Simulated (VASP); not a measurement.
Level of theory: PBEsol GGA, VASP's PBE PAW potentials (set 64) (plane waves; VASP).

Gaps are without spin-orbit coupling.

**Question.** Order these relaxed crystals by band gap, smallest first: MgS, P6_3mc (186); PbI2, P-3m1 (164); HgI2, Cmc2_1 (36); LiH, Fm-3m (225).

**Answer.** HgI2, Cmc2_1 (36) (1.72 eV), PbI2, P-3m1 (164) (2.13 eV), LiH, Fm-3m (225) (2.73 eV), MgS, P6_3mc (186) (3.30 eV)
